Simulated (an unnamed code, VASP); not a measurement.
# BeAl3TeAs3 in two plane-wave programs

Aim: how closely do two programs agree when they are given the same cell, functional and k mesh? The cell is generated by rule, not measured, and may not be a known phase. The cell is taken from a series of runs on this material, whose earlier steps may have relaxed, scaled, displaced or heated it; both programs get it as it stands.

Main program and level: unnamed code; plane waves, with VASP 6.6.1 beside it; LDA.

The structure was built from a prototype and need not be the compound's stable phase.

**1. The starting structure**

The structure is orthorhombic, space group Pmm2 (No. 25). Conventional cell: a = 3.958 Å, b = 3.977 Å, c = 11.256 Å, α = 90.00°, β = 90.00°, γ = 90.00°. Nearest to Al lie 2 As at 2.42 Å and 2 Te at 2.61 Å. Nearest to Al lie 4 As at 2.42 to 2.45 Å. Nearest to Al lie 4 As at 2.43 to 2.45 Å. As has 4 Al at 2.42 to 2.45 Å nearest. Nearest to As lie 4 Al at 2.42 to 2.45 Å. Nearest to As lie 2 Be at 2.24 Å and 2 Al at 2.43 Å. Farther neighbours and most contacts between anions are not listed.

**2. The unnamed code: relaxation of cell and atoms, LDA**

The unnamed code runs on its default PAW (the set named soft_2) files.

The relaxed volume is the usual yardstick between codes: in a stiff, nearly cubic crystal its relative difference is about their pressure difference at one cell divided by the bulk modulus.

Contents of input.yaml:

```yaml
crystal:
  lattice:
    - [2.8123098597, 2.8123098597, 0.0]
    - [-2.7987826416, 2.7987826416, 0.0]
    - [0.0, 0.0, 11.2562314142]
  atoms:
    - { symbol: Al, position: [0.0, 0.0, 0.0075715453] }
    - { symbol: Al, position: [0.5, 0.5, 0.258362648] }
    - { symbol: Al, position: [0.0, 0.0, 0.5087432345] }
    - { symbol: As, position: [0.5, 1.0, 0.1294163873] }
    - { symbol: As, position: [0.0, 0.5, 0.3802446396] }
    - { symbol: As, position: [0.5, 1.0, 0.6332391508] }
    - { symbol: Be, position: [0.5, 0.5, 0.7260604576] }
    - { symbol: Te, position: [0.0, 0.5, 0.856361937] }
kpoints:
  mp_grid: { grid: [8, 8, 2] }
hamiltonian:
  xc: lda
scf:
  occupations: { method: fixed }
output:
  forces: true
  stress: true
  eigenvalues: true
relax:
  adjacent_minimum: "off"
  f_tol: 0.001
  max_steps: 60
  cell: { stress_tol: 0.01 }
```

Run with:

```console
> dft run input.yaml --threads 8 --pin off --max-ram 14336MiB --backend cpu --events-out ev --progress --plain --runs-dir out
```

Numbers of over 12 decimals in the logs are rounded to 6 here.

Log:

```text
Engine: dft, x86_64-unknown-linux-gnu
Pseudopotentials: kind: paw
Pseudopotential: Al, paw, valence charge 3, recommended cutoff 420 eV (normal), Al.paw
Pseudopotential: As, paw, valence charge 15, recommended cutoff 420 eV (normal), As.paw
Pseudopotential: Be, paw, valence charge 2, recommended cutoff 420 eV (normal), Be.paw
Pseudopotential: Te, paw, valence charge 16, recommended cutoff 420 eV (normal), Te.paw
Functional definition: SPW92
  exchange = slater_x
  correlation = pw_c
Crystal: 8 atoms, lattice volume = 177.197 Å³
Basis set: ecut = 420 eV, 3445 PW (Γ)
Bands: 44, of which v1, the nominal top of the filled ones, is band 36 counted from 1 (35 counted from 0)
Symmetry: 4 space group operations
Space group: Pmm2 (ITA 25), of the structure as read, at distance tolerance 5.6e-5 Å
k-points: 50 of 128
Non-local potential: Al, projectors of the file, l = 0: 2, l = 1: 2, l = 2: 1
Non-local potential: As, projectors of the file, l = 0: 2, l = 1: 2, l = 2: 3, l = 3: 1
Non-local potential: Be, projectors of the file, l = 0: 2, l = 1: 2, l = 2: 1
Non-local potential: Te, projectors of the file, l = 0: 2, l = 1: 2, l = 2: 2, l = 3: 2
PAW form: soft (Blöchl's): semilocal exchange-correlation on the pseudo side does not see the compensation charge
PAW frozen core: Al, regenerated for the run's functional, and the local potential with it (the file was generated under x = pbe(κ = 0.804, μ = 0.219515), c = pbe(β = 0.066725))
PAW frozen core: As, regenerated for the run's functional, and the local potential with it (the file was generated under x = pbe(κ = 0.804, μ = 0.219515), c = pbe(β = 0.066725))
PAW frozen core: Be, regenerated for the run's functional, and the local potential with it (the file was generated under x = pbe(κ = 0.804, μ = 0.219515), c = pbe(β = 0.066725))
PAW frozen core: Te, regenerated for the run's functional, and the local potential with it (the file was generated under x = pbe(κ = 0.804, μ = 0.219515), c = pbe(β = 0.066725))
PAW one-centre angular grid: Al, 110 points (default); XC on 64 Gauss nodes
PAW one-centre angular grid: As, 590 points (default); XC on 64 Gauss nodes
PAW one-centre angular grid: Be, 110 points (default); XC on 64 Gauss nodes
PAW one-centre angular grid: Te, 590 points (default); XC on 64 Gauss nodes
Initial density: superposition of atomic densities (neutral atoms: chi_scale 0, normalization atom), corrected by the library's trained network
Initial wavefunctions: pseudopotential atomic-orbital guess
Functional: x = slater, c = lda
SCF iter   1: F=—  HF=-22778.256451 eV  |F-HF|=—  |Δ(HF+E_count)|=         —  Δρ=4.26e-3  dr2=3.05e-2  ethr=1.77e-3  ⟨swp⟩=5.3  Hψ=7820  notcnv=0  defer=276
preconditioner: auto → Resta (q_TF=auto, 2.348 Å⁻¹)  ε∞=4.4  [insulator: Δε(μ)=1.008 eV  Ē_g=8.512 eV  n_scr=48 (ndim 8)  ℏωp=15.8 eV  f_vac=0.004  ε∞_Penn≈4.4]
SCF iter   2: F=—  HF=-22778.249343 eV  |F-HF|=—  |Δ(HF+E_count)|=   7.11e-3  Δρ=2.25e-3  dr2=5.75e-3  ethr=4.24e-5  ⟨swp⟩=2.5  Hψ=3102  notcnv=0  defer=300
SCF iter   3: F=—  HF=-22778.248298 eV  |F-HF|=—  |Δ(HF+E_count)|=   1.04e-3  Δρ=5.18e-4  dr2=4.32e-4  ethr=7.99e-6  ⟨swp⟩=3.1  Hψ=3627  notcnv=0  defer=300
SCF iter   4: F=—  HF=-22778.248237 eV  |F-HF|=—  |Δ(HF+E_count)|=   6.12e-5  Δρ=1.23e-4  dr2=3.27e-5  ethr=6.00e-7  ⟨swp⟩=2.0  Hψ=3588  notcnv=0  defer=299
SCF iter   5: F=—  HF=-22778.248226 eV  |F-HF|=—  |Δ(HF+E_count)|=   1.08e-5  Δρ=4.27e-5  dr2=4.78e-6  ethr=4.54e-8  ⟨swp⟩=2.0  Hψ=3607  notcnv=0  defer=239
SCF iter   6: F=—  HF=-22778.248226 eV  |F-HF|=—  |Δ(HF+E_count)|=   2.48e-7  Δρ=1.78e-5  dr2=8.11e-7  ethr=6.64e-9  ⟨swp⟩=2.0  Hψ=3597  notcnv=0  defer=239
SCF iter   7: F=-22778.248226 eV  HF=-22778.248226 eV  |F-HF|=7.69e-9  |Δ(HF+E_count)|=   1.34e-7  Δρ=4.16e-6  dr2=4.49e-8  ethr=1.39e-10  ⟨swp⟩=12.2  Hψ=12864  notcnv=0
SCF 1 converged in 7 iterations: F = -22778.248226 eV  dr2 = 4.49e-8
  greatest PAW one-centre occupation: 0.999 electrons in one spin orbital (limit 2), on the As atom at site 5 (counted from 0), in its partial waves of l = 2
relax step   1: F+E_penalty+E_count = -22778.24822573 eV  Δ(F+E_penalty+E_count) = +0.000e0 eV  max|allowed force component| = 3.702e-3 eV/Å  Δτ_max = 0.0000 Å  P = -0.009 GPa  Ω = 177.197 Å³  (7 SCF iters, dr2 threshold 1.00e-7 eV, accepted)
[...]
relax step   3: F+E_penalty+E_count = -22778.24830854 eV  Δ(F+E_penalty+E_count) = -5.077e-6 eV  max|allowed force component| = 1.443e-3 eV/Å  Δτ_max = 0.0005 Å  P = +0.001 GPa  Ω = 177.170 Å³  energy of the carried Pulay correction = +5.663e-6 eV  (4 SCF iters, dr2 threshold 8.71e-10 eV, accepted)
[...]
relax step   4: F+E_penalty+E_count = -22778.24830803 eV  Δ(F+E_penalty+E_count) = +5.102e-7 eV  max|allowed force component| = 5.122e-4 eV/Å  Δτ_max = 0.0002 Å  P = -0.000 GPa  Ω = 177.173 Å³  energy of the carried Pulay correction = +4.982e-6 eV  (5 SCF iters, dr2 threshold 1.30e-10 eV, accepted)
[...]
relax step   5: F+E_penalty+E_count = -22778.24830015 eV  Δ(F+E_penalty+E_count) = +7.882e-6 eV  max|allowed force component| = 5.136e-4 eV/Å  Δτ_max = 0.0000 Å  P = -0.000 GPa  Ω = 177.173 Å³  stress off target by 1.23e-3 GPa  SCF on the basis re-selected at this cell (its energy is not comparable with the rows above)  (5 SCF iters)
basis re-selected at this cell: Δ(F+E_penalty+E_count) = +7.882e-6 eV, ΔP = -0.000 GPa vs the last step (what re-selecting the basis moved, of the pressure what is left beyond the Pulay correction that the steps carried, after the strain that the cell walked since its last selection, with what the two solves' SCF thresholds leave and, on support functions, any second-order correction that the steps lacked; it is no m [...]
SCF converged after 5 iterations
Free energy (F): -22778.248300 eV
Harris-Foulkes:  -22778.248300 eV  (|F-HF|=3.64e-12)
Internal energy: -22778.248300 eV  (E = F + TS)
E sigma→0 (E₀):  -22778.248300 eV
Fermi energy:    6.743602 eV
--- Per-component energies (eV) ---
  E_band       = -1073.778172
  E_kinetic    = 584.972365
  E_local      = -7711.220567  (includes V_loc(G=0)·N_el)
  E_nonlocal   = -2261.399749
  E_hartree    = 4243.134225
  E_xc         = -498.994989
  E_vxc        = -453.371386  (∫ρ·V_xc dr)
  E_paw        = -11158.374933  (= ΣΔE_a)
  E_vpaw       = 280.972946  (= ΣTr[D̂ρ^β])
  E_aug_tail   = -0.000182  (compensation charges beyond the density's cutoff)
  E_ewald      = -5983.466258
  E_core_change = 7.101788  (= ΣΔE_core)
  E_smearing   = -0.000000  (= −TS)
  E_closure    = 0.000000  (closes the sum)
  Σ components = -22778.248300   (vs F -22778.248300, Δ=0.00e0)
--- Forces (eV/Å), atoms counted from 1 ---
  atom   1  Al     0.00000000    -0.00000000     0.00007605
  atom   2  Al    -0.00000000     0.00000000    -0.00011221
  atom   3  Al    -0.00000000     0.00000000    -0.00021850
  atom   4  As     0.00000000    -0.00000000     0.00014534
  atom   5  As     0.00000000    -0.00000000     0.00013982
  atom   6  As     0.00000000    -0.00000000     0.00029668
  atom   7  Be     0.00000000    -0.00000000     0.00017365
  atom   8  Te    -0.00000000     0.00000000    -0.00051544
  max |Σ_I F_I| component: 1.46e-5 eV/Å
--- Stress (GPa, compression-positive) ---
       -0.000540       0.000690       0.000000
        0.000690      -0.000540      -0.000000
        0.000000      -0.000000       0.000453
  P = ⅓ Tr σ = -0.0002 GPa (-0.002 kbar)
--- Band table (eV; the first three rows and the last of 50) ---
  k-point 0: bands = [... 32 lower, 5.3942, 6.6691, 6.7267, 6.7436, 7.9733, 8.6752, 8.9932, 9.0831, ... 4 higher]
  k-point 1: bands = [... 32 lower, 5.8051, 5.9942, 6.2611, 6.4142, 8.1526, 8.4644, 9.1535, 9.3982, ... 4 higher]
  k-point 2: bands = [... 32 lower, 5.3748, 5.7539, 6.4713, 6.7003, 8.2826, 9.3052, 9.5521, 9.6539, ... 4 higher]
  k-point 49: bands = [... 32 lower, 4.0956, 4.1033, 4.1632, 4.5956, 8.4674, 8.9682, 9.2331, 9.3371, ... 4 higher]
--- Relaxed structure (4 steps of the walk, 4 accepted, 1 SCFs on fresh bases) ---
  F+E_penalty+E_count = -22778.24830015 eV   max|allowed force component| = 5.136e-4 eV/Å   (the final SCF, on the basis selected at the relaxed cell)
  cell:  # Å, volume = 177.1729 Å³
    - [2.810493, 2.810493, 0]
    - [-2.796833, 2.796833, 0]
    - [0, 0, 11.269853]
  atoms:
    - { symbol: Al, position: [0, 0, 0.00753565] }
    - { symbol: Al, position: [0.500000, 0.5, 0.258348] }
    - { symbol: Al, position: [0, 0, 0.508756] }
    - { symbol: As, position: [0.5, 1.000000, 0.129393] }
    - { symbol: As, position: [0, 0.5, 0.380255] }
    - { symbol: As, position: [0.5, 1.000000, 0.633264] }
    - { symbol: Be, position: [0.500000, 0.5, 0.726061] }
    - { symbol: Te, position: [0, 0.5, 0.856388] }
```

The job ended after 7.7 s (8 threads of AMD EPYC 9R45 (Zen 5), shared host; peak memory 0.89 GiB).

Reading the cycles: dr2 is the Hartree energy of the density residual (eV), the measure of convergence; HF is the Harris–Foulkes estimate of the energy, which meets the free energy F at convergence.

[end of part 1 of 2]

[Lines on the potential files, build, host, timing and source positions are cut from VASP's logs without a mark.]

[Logs are printed without paths, hosts, clocks, repeated set-up lines and the standing remarks that a program may print on its own settings, such as how far it seeks lower states.]

[Hosts, paths, dates, database ids (printed as entryN), source tags and the programs' standing remarks are cut or masked in the printed files.]

[VASP runs that did not converge can be left out without a line of their own.]
